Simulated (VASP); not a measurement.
# A VASP study of MgW (LDA): structure first, properties next, part 2 of 4

Aim: relax MgW, then compute properties on the relaxed cell. The cell is invented: it takes the structure of a Materials Project entry for MgZr (space group 187 there), with some of its atoms replaced by other elements, volume scaled by an estimate. It may not be a known or stable phase. Left out of this account: at least 1 further run (elastic: elastic constants of a metal on too coarse a mesh).

VASP 6.6.1, plane waves and PAW; the level of theory is named at each step.

Still holding for the runs below: The k-mesh is coarse for a metal.

So far. Step 2 (Full relaxation (LDA)): It ends with forces that vanish by symmetry and a pressure of 0.00 GPa. The relaxed cell has a = 2.800, c = 4.793 Å (conventional setting).

## (3) Second relaxation

Level of this step: LDA; plane waves and PAW (W, Mg); invented cell (VASP).

The basis stayed that of the start cell while the cell moved. A rerun from the cell reached resets it; the error of the finite cutoff stays. The mesh changes with the cell too.

INCAR

```
SYSTEM = MgW
PREC = Accurate
ENCUT = 400
EDIFF = 1E-06
NELM = 100
ISMEAR = -1
SIGMA = 0.05
LREAL = .FALSE.
ALGO = Normal
GGA = CA
LORBIT = 11
LWAVE = .FALSE.
LCHARG = .FALSE.
IBRION = 2
NSW = 60
ISIF = 3
EDIFFG = -0.01
```

POSCAR

```
MgW
1.0
    2.8000309560     -0.0000000252      0.0000000000
   -1.4000150206      2.4248977699      0.0000000000
    0.0000000000      0.0000000000      4.7928605252
W Mg
1 1
Direct
    0.6666666700      0.3333333300      0.5000000000
    0.0000000000      0.0000000000      0.0000000000
```

KPOINTS

```
Automatic mesh
0
Gamma
11 11 6
0 0 0
```

PAW data sets: W and Mg (LDA family, release 64).

Started as:

```bash
$ mpirun -np 1 vasp_std
```

Output:

```text
[... set-up lines as in an earlier step ...]
 entering main loop
       N       E                     dE             d eps       ncg     rms          rms(c)
DAV:   1     0.480428201470E+01    0.48043E+01   -0.31571E+03  1072   0.656E+02
DAV:   2    -0.154371750202E+02   -0.20241E+02   -0.19674E+02  1656   0.113E+02
DAV:   3    -0.157697147728E+02   -0.33254E+00   -0.30863E+00  1064   0.152E+01
DAV:   4    -0.157717227105E+02   -0.20079E-02   -0.20076E-02  1528   0.994E-01
DAV:   5    -0.157717258064E+02   -0.30959E-05   -0.30956E-05  1112   0.239E-02    0.166E+01
DAV:   6    -0.151862167796E+02    0.58551E+00   -0.11383E+00  1304   0.645E+00    0.734E+00
DAV:   7    -0.150190029150E+02    0.16721E+00   -0.30678E-01  1144   0.356E+00    0.142E+00
DAV:   8    -0.150103961575E+02    0.86068E-02   -0.16145E-02  1432   0.971E-01    0.198E-01
DAV:   9    -0.150092415921E+02    0.11546E-02   -0.24750E-03  1160   0.273E-01    0.497E-02
DAV:  10    -0.150091973915E+02    0.44201E-04   -0.27938E-04  1304   0.107E-01    0.381E-02
DAV:  11    -0.150091909998E+02    0.63917E-05   -0.43602E-05  1336   0.331E-02    0.326E-03
DAV:  12    -0.150091908082E+02    0.19161E-06   -0.10107E-06   616   0.705E-03
   1 F= -.15009191E+02 E0= -.15001858E+02  d E =-.150092E+02
 curvature:   0.00 expect dE= 0.000E+00 dE for cont linesearch  0.000E+00
 trial: gam= 0.00000 g(F)=  0.161E-46 g(S)=  0.601E-02 ort = 0.000E+00 (trialstep = 0.100E+01)
 search vector abs. value=  0.601E-02
 bond charge predicted
       N       E                     dE             d eps       ncg     rms          rms(c)
DAV:   1    -0.150165405203E+02   -0.73495E-02   -0.29738E-01  1072   0.429E+00    0.400E-01
DAV:   2    -0.150112388465E+02    0.53017E-02   -0.23239E-02  1312   0.832E-01    0.315E-01
DAV:   3    -0.150106701081E+02    0.56874E-03   -0.11256E-03  1112   0.224E-01    0.122E-01
DAV:   4    -0.150105645658E+02    0.10554E-03   -0.33451E-04  1264   0.111E-01    0.149E-02
DAV:   5    -0.150105630876E+02    0.14782E-05   -0.11943E-05  1192   0.260E-02    0.283E-03
DAV:   6    -0.150105629470E+02    0.14059E-06   -0.96660E-07   688   0.518E-03
   2 F= -.15010563E+02 E0= -.15003666E+02  d E =-.137214E-02
[...]
3 F= -.15011146E+02 E0= -.15004054E+02  d E =-.195518E-02
[...]
4 F= -.15011152E+02 E0= -.15004041E+02  d E =-.599796E-05
 trial-energy change:   -0.000006  1 .order   -0.000010   -0.000481    0.000462
 step:   0.4746(harm=  0.4746)  dis= 0.00000  next Energy=   -15.011269 (dE=-0.123E-03)
 bond charge predicted
       N       E                     dE             d eps       ncg     rms          rms(c)
DAV:   1    -0.150114875563E+02   -0.33566E-03   -0.53190E-03  1136   0.552E-01    0.122E-01
DAV:   2    -0.150112751931E+02    0.21236E-03   -0.16104E-03  1216   0.204E-01    0.210E-02
DAV:   3    -0.150112676379E+02    0.75552E-05   -0.44600E-05  1064   0.437E-02    0.157E-02
DAV:   4    -0.150112658240E+02    0.18139E-05   -0.49771E-06  1280   0.140E-02    0.129E-03
DAV:   5    -0.150112658359E+02   -0.11930E-07   -0.22347E-07   536   0.347E-03
   5 F= -.15011266E+02 E0= -.15004163E+02  d E =-.119844E-03
 curvature:  -0.26 expect dE=-0.237E-07 dE for cont linesearch -0.116E-07
 trial: gam= 0.00000 g(F)=  0.195E-46 g(S)=  0.923E-07 ort =-0.503E-05 (trialstep = 0.839E+00)
 search vector abs. value=  0.924E-07
 reached required accuracy - stopping structural energy minimisation
```

Elapsed: 48 s, on 1 MPI rank of AMD EPYC 7R43, shared host; peak memory 0.1 GiB.

From OUTCAR (step 3):

```text
  LATTYP: Found a hexagonal cell.
 ALAT       =     2.8000309560
 C/A-ratio  =     1.7117169776

The static configuration has the point symmetry D_3h.

 Found     64 irreducible k-points:

   k-points           NKPTS =     64   k-points in BZ     NKDIM =     64   number of bands    NBANDS=      8

   dimension x,y,z NGX =    18 NGY =   18 NGZ =   32
   dimension x,y,z NGXF=    36 NGYF=   36 NGZF=   64

   ENCUT  =  400.0 eV  29.40 Ry    5.42 a.u.   4.57  4.57  7.82*2*pi/ulx,y,z

   NELECT =       8.0000    total number of electrons

 E-fermi :   5.4722

 k-point     1 :       0.0000    0.0000    0.0000
  band No.  band energies     occupation
      1      -2.9750      2.00000
      2       0.9909      2.00000
      3       4.3829      2.00000
      4       5.4701      1.02177
      5       5.4701      1.02172
      6       8.4917      0.00000
      7       8.4917      0.00000
      8       9.4167      0.00000

 k-point     2 :       0.0909    0.0000    0.0000
  band No.  band energies     occupation
      1      -2.6980      2.00000
      2       1.2773      2.00000
      3       4.1783      2.00000
      4       5.1564      1.99639
      5       5.7839      0.00391
      6       8.3718      0.00000
      7       8.6160      0.00000
      8       9.5088      0.00000

  Total       -0.0013067     -0.0013067     -0.0006401     -0.0000000      0.0000000      0.0000000
  in kB       -0.0643609     -0.0643609     -0.0315303     -0.0000000      0.0000000      0.0000000
  external PRESSURE =      -0.0534174 kB  Pullay stress =       0.0000000 kB

  energy-cutoff  :      400.00
  volume of cell :       32.53
      direct lattice vectors                 reciprocal lattice vectors
     2.789956798 -0.000000027  0.000000000     0.358428491  0.206938733  0.000000000
    -1.394977945  2.416173296  0.000000000     0.000000004  0.413877600  0.000000000
    -0.000000000 -0.000000000  4.825308687    -0.000000000 -0.000000000  0.207240627

 POSITION                                       TOTAL-FORCE (eV/Angst)
 -----------------------------------------------------------------------------------
      1.39498      0.80539      2.41265         0.000000     -0.000000      0.000000
      0.00000      0.00000      0.00000        -0.000000      0.000000      0.000000
 -----------------------------------------------------------------------------------
    total drift:                               -0.000000     -0.000000     -0.000000

  FREE ENERGIE OF THE ION-ELECTRON SYSTEM (eV)
  ---------------------------------------------------
  free  energy   TOTEN  =       -15.0112658359 eV

  energy  without entropy=      -14.9970597219  energy(sigma->0) =      -15.00416278

 total charge
# of ion       s       p       d       tot
------------------------------------------
    1        0.684   0.567   4.109   5.360
    2        0.233   0.212   0.036   0.481
--------------------------------------------------
tot          0.917   0.778   4.145   5.841

[... 2 parts as in an earlier step ...]

[... 7 further parts left out ...]
```

CONTCAR:

```
MgW
   1.00000000000000
     2.7899567979234727   -0.0000000269232242    0.0000000000000000
    -1.3949779447782789    2.4161732959129245    0.0000000000000000
    -0.0000000000000000   -0.0000000000000000    4.8253086867137904
  W               Mg
     1     1
Direct
     0.6666666699999979    0.3333333300000021    0.5000000000000000
     0.0000000000000000    0.0000000000000000    0.0000000000000000
```

Step by step:

```csv
step,energy less that of the first step (eV),largest force (eV/Å),pressure (GPa),volume (Å³)
1,0.0000,0.0000,-0.32,32.54
2,-0.0014,0.0000,0.81,32.39
3,-0.0020,0.0000,0.40,32.44
4,-0.0020,0.0000,-0.39,32.61
5,-0.0021,0.0000,-0.01,32.53
```

```csv
"conventional cell, symmetrised",before,after,change
a (Å),2.800,2.790,-0.4 %
b (Å),2.800,2.790,-0.4 %
c (Å),4.793,4.825,+0.7 %
volume (Å³/atom),16.27,16.26,-0.0 %
```

The relaxed structure:

```
W Mg
1.0
     2.78996    0.00000    0.00000
    -1.39498    2.41617    0.00000
     0.00000    0.00000    4.82531
W Mg
1 1
Direct
  0.66667 0.33333 0.50000
  0.00000 0.00000 0.00000
```

This step gave:

- irreducible k-points: 64
- free energy (TOTEN): -15.01 eV
- energy at zero smearing: -15.00 eV
- Fermi energy: 5.472 eV
- pressure: -0.005342 GPa
- SCF cycles over all ionic steps: 33

It ends with forces that vanish by symmetry and a pressure of -0.01 GPa. The volume moved by only 0.05 %, so the volume is settled.

## (4) Density, ELF and potential (LDA)

A single point on the relaxed cell gives a clean self-consistent state, with density, ELF and potential written out.

INCAR, as its differences from that of step 3:

```diff
@@ -12,6 +12,5 @@
 LWAVE = .FALSE.
-LCHARG = .FALSE.
-IBRION = 2
-NSW = 60
-ISIF = 3
-EDIFFG = -0.01
+LCHARG = .TRUE.
+ISIF = 2
+LELF = .TRUE.
+LVHAR = .TRUE.
```

POSCAR

```
MgW
1.0
    2.7899567979     -0.0000000269      0.0000000000
   -1.3949779448      2.4161732959      0.0000000000
    0.0000000000      0.0000000000      4.8253086867
W Mg
1 1
Direct
    0.6666666700      0.3333333300      0.5000000000
    0.0000000000      0.0000000000      0.0000000000
```

KPOINTS is that of step 3.

Started as:

```bash
$ mpirun -np 1 vasp_std
```

Output:

```text
[... set-up lines as in an earlier step ...]
 entering main loop
       N       E                     dE             d eps       ncg     rms          rms(c)
DAV:   1     0.435969705021E+01    0.43597E+01   -0.31243E+03  1088   0.653E+02
DAV:   2    -0.154624269556E+02   -0.19822E+02   -0.19292E+02  1608   0.112E+02
DAV:   3    -0.157645100909E+02   -0.30208E+00   -0.30084E+00  1136   0.152E+01
DAV:   4    -0.157660917708E+02   -0.15817E-02   -0.15816E-02  1488   0.867E-01
DAV:   5    -0.157660924364E+02   -0.66561E-06   -0.66531E-06  1160   0.185E-02    0.167E+01
DAV:   6    -0.151890650560E+02    0.57703E+00   -0.10832E+00  1312   0.632E+00    0.745E+00
DAV:   7    -0.150205330163E+02    0.16853E+00   -0.31380E-01  1128   0.358E+00    0.140E+00
DAV:   8    -0.150124556092E+02    0.80774E-02   -0.15955E-02  1432   0.974E-01    0.197E-01
DAV:   9    -0.150113260312E+02    0.11296E-02   -0.24748E-03  1136   0.270E-01    0.520E-02
DAV:  10    -0.150112797026E+02    0.46329E-04   -0.30395E-04  1296   0.109E-01    0.381E-02
DAV:  11    -0.150112729410E+02    0.67616E-05   -0.46802E-05  1312   0.342E-02    0.335E-03
DAV:  12    -0.150112727483E+02    0.19264E-06   -0.11077E-06   680   0.741E-03
   1 F= -.15011273E+02 E0= -.15004170E+02  d E =-.142054E-01
```

It took 25 s on 1 MPI rank; peak memory 0.1 GiB.

From OUTCAR (step 4):

```text
  LATTYP: Found a hexagonal cell.
 ALAT       =     2.7899567979
 C/A-ratio  =     1.7295281025

The static configuration has the point symmetry D_3h.

 Found     64 irreducible k-points:

   ENCUT  =  400.0 eV  29.40 Ry    5.42 a.u.   4.55  4.55  7.87*2*pi/ulx,y,z

   NELECT =       8.0000    total number of electrons

 E-fermi :   5.4723

 k-point     1 :       0.0000    0.0000    0.0000
  band No.  band energies     occupation
      1      -2.9749      2.00000
      2       0.9910      2.00000
      3       4.3830      2.00000
      4       5.4701      1.02190
      5       5.4701      1.02186
      6       8.4918      0.00000
      7       8.4918      0.00000
      8       9.4168      0.00000

 k-point     2 :       0.0909   -0.0000    0.0000
  band No.  band energies     occupation
      1      -2.6979      2.00000
      2       1.2774      2.00000
      3       4.1784      2.00000
      4       5.1565      1.99639
      5       5.7840      0.00392
      6       8.3719      0.00000
      7       8.6161      0.00000
      8       9.5090      0.00000

  Total       -0.0025809     -0.0025809     -0.0007700     -0.0000000     -0.0000000      0.0000000
  in kB       -0.1271268     -0.1271268     -0.0379249     -0.0000000     -0.0000000      0.0000000
  external PRESSURE =      -0.0973929 kB  Pullay stress =       0.0000000 kB

  energy-cutoff  :      400.00
  volume of cell :       32.53
      direct lattice vectors                 reciprocal lattice vectors
     2.789956798 -0.000000027  0.000000000     0.358428491  0.206938733  0.000000000
    -1.394977945  2.416173296  0.000000000     0.000000004  0.413877600  0.000000000
     0.000000000  0.000000000  4.825308687     0.000000000  0.000000000  0.207240627

  FREE ENERGIE OF THE ION-ELECTRON SYSTEM (eV)
  ---------------------------------------------------
  free  energy   TOTEN  =       -15.0112727483 eV

  energy  without entropy=      -14.9970673819  energy(sigma->0) =      -15.00417007

 total charge
# of ion       s       p       d       tot
------------------------------------------
    1        0.684   0.567   4.109   5.360
    2        0.233   0.212   0.036   0.481
--------------------------------------------------
tot          0.918   0.778   4.145   5.841

[... 4 parts as in an earlier step ...]

[... 7 further parts left out ...]
```

This step gave:

| Property | Result |
| --- | --- |
| SCF cycles | 12 |
| pressure | -0.009739 GPa |

Valence electrons inside each PAW sphere by angular momentum. Sphere charges, by row:

```csv
atom,s (e),p (e),d (e),tot (e)
W1,0.684,0.567,4.109,5.36
Mg2,0.233,0.212,0.036,0.481
```

Valence density in the ac plane at fractional y = 0.000, with atoms of Mg within 0.2 Å of it. It is the smooth field of the valence electrons, not physical close to the nuclei.

Ten even steps from '_' (0.03 e/Å³) to '@' (0.60 e/Å³):
```
__________..........________
________..............______
______..................____
..........::::::::::........
..::::::::::::::::::::::::::
::::::::::::::::::::::::::::
----------------------------
------------======----------
==============++============
======++++**********++++====
++++++****##%%%%%%##****++++
++++++**##%%@@@@@@%%##**++++
++++++**##%%@@@@@@%%##**++++
++++++****##%%%%%%##****++++
======++++**********++++====
==============++============
------------======----------
----------------------------
::::::::::::::::::::::::::::
..::::::::::::::::::::::::::
..........::::::::::........
______..................____
________..............______
__________..........________
__________..........________
```
Columns run along a (2.8 Å), rows up along c (4.8 Å). Atoms in or near the plane, at fractional coordinates: Mg at (0.00, 0.00).

ELF in the ac plane at fractional y = 0.000, with atoms of Mg within 0.2 Å of it. It is the smooth field of the valence electrons, not physical close to the nuclei.

Ten even steps from '0' (0.00) to '9' (0.62):
```
00013577753100
00024678764200
11246788876421
44567888887654
77777777777777
99887766677889
99876544456789
99865433345689
99864322234689
99754322234579
98764332334678
98765433345678
98765433345678
98764332334678
99754322234579
99864322234689
99865433345689
99876544456789
99887766677889
77777777777777
44567888887654
11246788876421
00024678764200
00013577753100
00002577752000
```
Columns run along a (2.8 Å), rows up along c (4.8 Å). Atoms in or near the plane, at fractional coordinates: Mg at (0.00, 0.00).

Electrostatic potential energy in the ac plane at fractional y = 0.000, with atoms of Mg within 0.2 Å of it. With pseudopotentials it is smooth inside the atoms' cores, unlike the true potential.

Values in eV, 24 rows by 14 columns, each cell a mean:
```
-24 -24 -23 -19 -11  -5  -2  -1  -2  -5 -11 -19 -23 -24
-23 -23 -20 -15  -8  -4  -1  -1  -1  -4  -8 -15 -20 -23
-19 -18 -15 -10  -5  -2   0   0   0  -2  -5 -10 -15 -18
-11 -11  -8  -5  -2   0   1   1   1   0  -2  -5  -8 -11
 -5  -4  -3  -2  -1   0   1   1   1   0  -1  -2  -3  -4
 -1  -1   0   0   0   0   0   0   0   0   0   0   0  -1
  1   1   1   0  -1  -2  -2  -3  -2  -2  -1   0   1   1
  1   1   1  -1  -3  -5  -6  -7  -6  -5  -3  -1   1   1
  1   1   0  -2  -5  -9 -11 -11 -11  -9  -6  -2   0   1
  1   1  -1  -4  -8 -12 -14 -15 -14 -12  -8  -4  -1   1
  1   0  -2  -6 -10 -14 -16 -17 -16 -14 -10  -6  -2   0
  1   0  -2  -6 -11 -15 -17 -18 -17 -15 -11  -6  -2   0
  1   0  -2  -6 -10 -14 -16 -17 -16 -14 -10  -6  -2   0
  1   1  -1  -4  -9 -12 -14 -15 -14 -12  -8  -4  -1   1
  1   1   0  -2  -6  -9 -11 -12 -11  -9  -6  -2   0   1
  1   1   1  -1  -3  -5  -6  -7  -6  -5  -3  -1   1   1
  1   1   1   0  -1  -2  -2  -3  -2  -2  -1   0   1   1
 -1  -1   0   0   0   0   0   0   0   0   0   0   0  -1
 -4  -4  -3  -2  -1   0   1   1   1   0  -1  -2  -3  -4
-11 -10  -8  -5  -2   0   1   1   1   0  -2  -5  -8 -10
-19 -18 -15 -10  -5  -2   0   0   0  -2  -5 -10 -15 -18
-23 -22 -20 -15  -8  -4  -1  -1  -1  -4  -8 -15 -20 -22
-24 -24 -23 -18 -11  -5  -2  -1  -2  -5 -11 -18 -23 -24
-24 -24 -24 -20 -12  -6  -3  -1  -3  -6 -12 -20 -24 -24
```
Columns run along a (2.8 Å; values clipped at the 3rd and 97th percentile), rows up along c (4.8 Å). Atoms in or near the plane, at fractional coordinates: Mg at (0.00, 0.00).

In this run the pressure is -0.01 GPa, small enough to go on; single stress components reach 0.01 GPa.

(Part 2 of 4 ends here.)

[Lines on the potential files, build, host, timing and source positions are cut from VASP's logs without a mark.]

[Logs are printed without paths, hosts, clocks, repeated set-up lines and the standing remarks that a program may print on its own settings, such as how far it seeks lower states.]

[Hosts, paths, dates, database ids (printed as entryN), source tags and the programs' standing remarks are cut or masked in the printed files.]

[A measured line is paired with the nearest computed mode of its activity, which favours agreement.]

[In band tables of VASP the shares of atoms and orbitals are scaled to a sum of 1 inside the atoms' spheres.]
